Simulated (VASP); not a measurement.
An input for Quantum ESPRESSO's pw.x (written as the equivalent of a VASP run, and not itself run):

```
&CONTROL
  calculation = 'scf'
  pseudo_dir = './pseudo'
  outdir = './out'
  tprnfor = .true.
  tstress = .true.
/
&SYSTEM
  ibrav = 0
  nat = 3
  ntyp = 2
  ecutwfc = 80
  occupations = 'smearing'
  smearing = 'methfessel-paxton'
  degauss = 0.00735
  input_dft = 'pbe'
/
&ELECTRONS
  conv_thr = 7.3e-09
  electron_maxstep = 100
/
ATOMIC_SPECIES
  Si 28.085 Si.upf
  Mo 95.950 Mo.upf
CELL_PARAMETERS angstrom
    -1.6081683    1.6081683    3.9339107
     1.6081683   -1.6081683    3.9339107
     1.6081683    1.6081683   -3.9339107
ATOMIC_POSITIONS crystal
  Si   0.6649020  0.6649020  0.0000000
  Si   0.3350980  0.3350980  0.0000000
  Mo  -0.0063550 -0.0063550  0.0000000
K_POINTS automatic
  12 12 12 0 0 0
```

Task: Write the VASP files for the same calculation (PBE).

Result: This is not unique; one that fits is 
KPOINTS:
```
Automatic
0
gamma
12 12 12
```

INCAR:
```
ALGO=Normal
EDIFF=1E-7
ENCUT=480
GGA=PE
ISIF=2
ISMEAR=1
LASPH=.TRUE.
LCHARG=.FALSE.
LMAXMIX=4
LREAL=.FALSE.
LWAVE=.FALSE.
NELM=100
PREC=Accurate
SIGMA=0.1
SYSTEM=MoSi2
```

### POSCAR
```
MoSi2
1
   -1.6081683245     1.6081683245     3.9339107380
    1.6081683245    -1.6081683245     3.9339107380
    1.6081683245     1.6081683245    -3.9339107380
Si Mo
2 1
Direct
  0.6649019934   0.6649019934   0.0000000000
  0.3350980066   0.3350980066   0.0000000000
 -0.0063549993  -0.0063549993   0.0000000000
```

POTCAR, in this order: Si Mo_sv (PBE.64 set). Program: vasp_std.

Limits of the translation: the potentials are each code's own (VASP's PAW set, PseudoDojo norm-conserving files in pw.x), so ENCUT and ecutwfc are chosen apart and not converted; conv_thr bounds pw.x's estimated SCF error, while EDIFF bounds the energy change between steps.

The compound is MoSi2 in the MoSi2 type structure. This cell was strained or had an atom moved on purpose.
